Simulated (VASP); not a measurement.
# Cs3SeBr (Pm-3m) in VASP: single point with PBEsol

Aim: the single point of Cs3SeBr with PBEsol.

Program: VASP 6.6.1. These are calculated values, not measurements. Logs are shortened: lines on timing, memory, paths and dates and some standing lists are left out, and cuts for length are marked.

## Step 1: Starting point

Symmetry: Pm-3m, No. 221, cubic system. Conventional cell: a = 6.935 Å, b = 6.935 Å, c = 6.935 Å, α = 90.00°, β = 90.00°, γ = 90.00°. Around Se (site symmetry m-3m) lie 6 Cs at 3.47 Å. Cs (site symmetry 4/mmm) has 2 Se at 3.47 Å as nearest neighbours.

The cell was built by a generator and needn't be a form met in nature.

## Step 2: Single point, PBEsol

Input file INCAR:

```
SYSTEM = Cs3SeBr
PREC     = Accurate       ! precision mode
ENCUT    = 520            ! plane-wave cutoff, eV
EDIFF    = 1E-7           ! SCF threshold, eV
ISMEAR   = 0              ! smearing method
SIGMA    = 0.1            ! smearing width, eV
LREAL    = .FALSE.        ! projectors in reciprocal space
LASPH    = .TRUE.         ! aspherical terms in the spheres
NELM     = 80             ! most SCF steps
ALGO     = Normal         ! electronic algorithm
ISIF     = 2              ! what is computed and relaxed
LWAVE    = .FALSE.        ! write WAVECAR
LCHARG   = .FALSE.        ! write CHGCAR
GGA      = PS             ! functional
NBANDS   = 28             ! bands
```

Input file KPOINTS:

```
regular mesh
0
G
  4 4 4
  0 0 0
```

Input file POSCAR:

```
Cs3SeBr
1.0
    6.9350000000      0.0000000000      0.0000000000
    0.0000000000      6.9350000000      0.0000000000
    0.0000000000      0.0000000000      6.9350000000
Br Se Cs
1 1 3
Direct
    0.0000000000      0.0000000000      0.0000000000
    0.5000000000      0.5000000000      0.5000000000
    0.5000000000      0.5000000000      0.0000000000
    0.5000000000      0.0000000000      0.5000000000
    0.0000000000      0.5000000000      0.5000000000
```

Potentials or basis: VASP PAW PBE potentials, release 64 (Br, Se, Cs_sv).

Started as:

```bash
$ cat potpaw_PBE.64/Br/POTCAR potpaw_PBE.64/Se/POTCAR potpaw_PBE.64/Cs_sv/POTCAR > POTCAR
$ mpirun -np 1 vasp_std > vasp.out
```

OUTCAR:

```text
SYSTEM = Cs3SeBr
   PREC = Accurate
   ENCUT = 520
   EDIFF = 1E-7
   ISMEAR = 0
   LREAL = .FALSE.
   LASPH = .TRUE.
   NELM = 80
   ISIF = 2
   GGA = PS

 ion  position               nearest neighbor table
   1  0.000  0.000  0.000-
   2  0.500  0.500  0.500-
   3  0.500  0.500  0.000-
   4  0.500  0.000  0.500-
   5  0.000  0.500  0.500-

  LATTYP: Found a simple cubic cell.
 ALAT       =     6.9350000000

  Lattice vectors:

 A1 = (   6.9350000000,   0.0000000000,   0.0000000000)
 A2 = (   0.0000000000,   6.9350000000,   0.0000000000)
 A3 = (   0.0000000000,   0.0000000000,   6.9350000000)

Analysis of symmetry for initial positions (statically):
=====================================================================
 Subroutine PRICEL returns:
 Original cell was already a primitive cell.

 Routine SETGRP: Setting up the symmetry group for a
 simple cubic supercell.

 Subroutine GETGRP returns: Found 48 space group operations
 (whereof 48 operations were pure point group operations)
 out of a pool of 48 trial point group operations.

The static configuration has the point symmetry O_h .

Analysis of symmetry for dynamics (positions and initial velocities):
=====================================================================
 Subroutine PRICEL returns:
 Original cell was already a primitive cell.

 Routine SETGRP: Setting up the symmetry group for a
 simple cubic supercell.

 Subroutine GETGRP returns: Found 48 space group operations
 (whereof 48 operations were pure point group operations)
 out of a pool of 48 trial point group operations.

The dynamic configuration has the point symmetry O_h .

 Subroutine INISYM returns: Found 48 space group operations
 (whereof 48 operations are pure point group operations),
 and found     1 'primitive' translations

----------------------------------------------------------------------------------------

                                     Primitive cell

  volume of cell :     333.5335

  direct lattice vectors                    reciprocal lattice vectors
     6.935000000  0.000000000  0.000000000     0.144196107  0.000000000  0.000000000
     0.000000000  6.935000000  0.000000000     0.000000000  0.144196107  0.000000000
     0.000000000  0.000000000  6.935000000     0.000000000  0.000000000  0.144196107

  length of vectors
     6.935000000  6.935000000  6.935000000     0.144196107  0.144196107  0.144196107

  position of ions in fractional coordinates (direct lattice)
[... 72 lines left out ...]
   EDIFFG = 0.1E-05   stopping-criterion for IOM
   NSW    =      0    number of steps for IOM
   IBRION =     -1    ionic relax: 0-MD 1-quasi-New 2-CG
   NFREE  =      0    steps in history (QN), initial steepest desc. (CG)
   ISIF   =      2    stress and relaxation
   ISYM   =      2    0-nonsym 1-usesym 2-fastsym
   POTIM  = 0.5000    time-step for ionic-motion
   TEBEG  =    0.0;   TEEND  =   0.0 temperature during run
   PSTRESS=    0.0 pullay stress
   NELECT =      40.0000    total number of electrons
   NUPDOWN=      -1.0000    fix difference up-down
   EMIN   =  10.00;   EMAX   =-10.00  energy-range for DOS
   EFERMI =   0.00;   METHOD = LEGACY
   ISMEAR =     0;   SIGMA  =   0.10  broadening in eV -4-tet -1-fermi 0-gaus
   EFERMI_NEDOS =   21; number of points for ismear=-14 and -15
   IALGO  =     38    algorithm
   IMIX   =      4    mixing-type and parameters
     AMIX     =   0.40;   BMIX     =  1.00
     AMIX_MAG =   1.60;   BMIX_MAG =  1.00
  volume/ion in A,a.u.               =      66.71       450.16
  Fermi-wavevector in a.u.,A,eV,Ry     =   0.807325  1.525623  8.867917  0.651774
  Thomas-Fermi vector in A             =   1.915923
   LORBIT       =      0    0 simple, 1 ext, 2 COOP (PROOUT), +10 PAW based schemes
   GGA     = PS    functional components
   LHFCALC =     F    Hartree Fock is set to
   AEXX    =    0.0000 exact exchange contribution
   IVDW    =     0    specifies the selected vdW correction
   LEPSILON=     F    determine dielectric tensor
   LRPA    =     F    only Hartree local field effects (RPA)
 non-spin polarized calculation
 Gauss-broadening in eV      SIGMA  =   0.10
  energy-cutoff  :      520.00
  volume of cell :      333.53
 maximum number of plane-waves:      9045
 NGX is ok and might be reduce to    54
   NGX = 25   NGY = 25   NGZ = 25

 number of electron      40.0000011 magnetization

 Free energy of the ion-electron system (eV)
  ---------------------------------------------------
  ext. energy  EPLUGINS =         0.00000000
  ---------------------------------------------------
  free energy    TOTEN  =       -14.22491537 eV

  energy without entropy =      -14.22491537  energy(sigma->0) =      -14.22491537

 E-fermi :   0.2062     XC(G=0):  -6.0384

 val. band max:       -0.2835327355   @ k =   0.0000   0.0000   0.0000
 cond. band min:       0.9011432138   @ k =   0.0000   0.0000   0.0000
 fundamental gap:      1.1846759493
 Fermi energy:         0.2062340727

 k-point     1 :       0.0000    0.0000    0.0000
  band No.  band energies     occupation
      1     -22.3138      2.00000
      2     -22.2843      2.00000
      3     -22.2843      2.00000
      4     -13.8560      2.00000
      5     -10.6822      2.00000
      6      -9.2851      2.00000
[... 299 lines left out ...]
     27       4.0511      0.00000
     28       4.1103      0.00000

------------------------ aborting loop because EDIFF is reached ----------------------------------------

  FORCE on cell =-STRESS in cart. coord.  units (eV):
  Direction    XX          YY          ZZ          XY          YZ          ZX
  --------------------------------------------------------------------------------------
  -------------------------------------------------------------------------------------
  Total       -1.1527840     -1.1527840     -1.1527840     -0.0000000      0.0000000      0.0000000
  in kB       -5.5375685     -5.5375685     -5.5375685     -0.0000000      0.0000000      0.0000000
  external PRESSURE =      -5.5375685 kB  Pullay stress =       0.0000000 kB

 VOLUME and BASIS-vectors are now :
 -----------------------------------------------------------------------------
  energy-cutoff  :      520.00
  volume of cell :      333.53
      direct lattice vectors                 reciprocal lattice vectors
     6.935000000  0.000000000  0.000000000     0.144196107  0.000000000  0.000000000
     0.000000000  6.935000000  0.000000000     0.000000000  0.144196107  0.000000000
     0.000000000  0.000000000  6.935000000     0.000000000  0.000000000  0.144196107

 POSITION                                       TOTAL-FORCE (eV/Angst)
 -----------------------------------------------------------------------------------
      0.00000      0.00000      0.00000         0.000000      0.000000      0.000000
      3.46750      3.46750      3.46750         0.000000      0.000000      0.000000
      3.46750      3.46750      0.00000         0.000000      0.000000      0.000000
      3.46750      0.00000      3.46750         0.000000      0.000000      0.000000
      0.00000      3.46750      3.46750         0.000000      0.000000      0.000000
 -----------------------------------------------------------------------------------
    total drift:                                0.000000      0.000000      0.000000

  FREE ENERGIE OF THE ION-ELECTRON SYSTEM (eV)
  ---------------------------------------------------
  free  energy   TOTEN  =       -14.2249153733 eV

  energy  without entropy=      -14.2249153733  energy(sigma->0) =      -14.22491537
```

OSZICAR:

```text
N       E                     dE             d eps       ncg     rms          rms(c)
DAV:   1     0.292004260822E+03    0.29200E+03   -0.14415E+04   560   0.111E+03
DAV:   2     0.203497246303E+02   -0.27165E+03   -0.26490E+03   824   0.193E+02
DAV:   3    -0.161004787116E+02   -0.36450E+02   -0.36382E+02   628   0.773E+01
DAV:   4    -0.167735745871E+02   -0.67310E+00   -0.67271E+00   720   0.128E+01
DAV:   5    -0.167800273934E+02   -0.64528E-02   -0.64522E-02   676   0.120E+00    0.437E+00
DAV:   6    -0.145844499529E+02    0.21956E+01   -0.38572E+00   632   0.511E+00    0.240E+00
DAV:   7    -0.141905748640E+02    0.39388E+00   -0.21184E+00   744   0.368E+00    0.143E+00
DAV:   8    -0.142128612065E+02   -0.22286E-01   -0.21458E-01   620   0.169E+00    0.423E-01
DAV:   9    -0.142176337377E+02   -0.47725E-02   -0.14006E-01   656   0.121E+00    0.381E-01
DAV:  10    -0.142237763952E+02   -0.61427E-02   -0.10375E-02   628   0.378E-01    0.146E-01
DAV:  11    -0.142243875721E+02   -0.61118E-03   -0.56893E-03   672   0.236E-01    0.461E-02
DAV:  12    -0.142249019122E+02   -0.51434E-03   -0.91952E-04   608   0.119E-01    0.225E-02
DAV:  13    -0.142249161288E+02   -0.14217E-04   -0.76683E-05   712   0.332E-02    0.111E-02
DAV:  14    -0.142249144168E+02    0.17120E-05   -0.76359E-05   664   0.212E-02    0.404E-03
DAV:  15    -0.142249153019E+02   -0.88512E-06   -0.74937E-06   644   0.100E-02    0.301E-03
DAV:  16    -0.142249152701E+02    0.31837E-07   -0.16891E-06   740   0.315E-03    0.177E-03
DAV:  17    -0.142249153740E+02   -0.10393E-06   -0.18085E-07   520   0.174E-03    0.141E-04
DAV:  18    -0.142249153733E+02    0.69667E-09   -0.85309E-09   428   0.409E-04
   1 F= -.14224915E+02 E0= -.14224915E+02  d E =-.104401E-12
```

stdout:

```text
POSCAR found type information on POSCAR BrSeCs
 POSCAR found :  3 types and       5 ions
 scaLAPACK will be used
 -----------------------------------------------------------------------------
|                                                                             |
|                                                                             |
|     You enforced a specific xc type in the INCAR file but a different       |
|     I HOPE YOU KNOW WHAT YOU ARE DOING!                                     |
|                                                                             |
 -----------------------------------------------------------------------------

 LDA part: xc-table for (Slater+PW92), standard interpolation
 POSCAR, INCAR and KPOINTS ok, starting setup
 FFT: planning ... GRIDC
 FFT: planning ... GRID_SOFT
 FFT: planning ... GRID
 WAVECAR not read
 entering main loop
```

It took 2 min on 1 thread of Intel Xeon Platinum 8259CL at 2.50GHz (Skylake/Cascade Lake), shared host; peak memory 0.44 GiB.

Results:

```
Free energy            : -14.2249 eV
Pressure               : -0.6 GPa
Band gap on the k mesh : 1.18 eV, direct
```

Caveat: the PAW data sets were made with another functional, which shifts forces and pressure a little; spin-orbit coupling is left out, which moves the levels of the heavy elements.
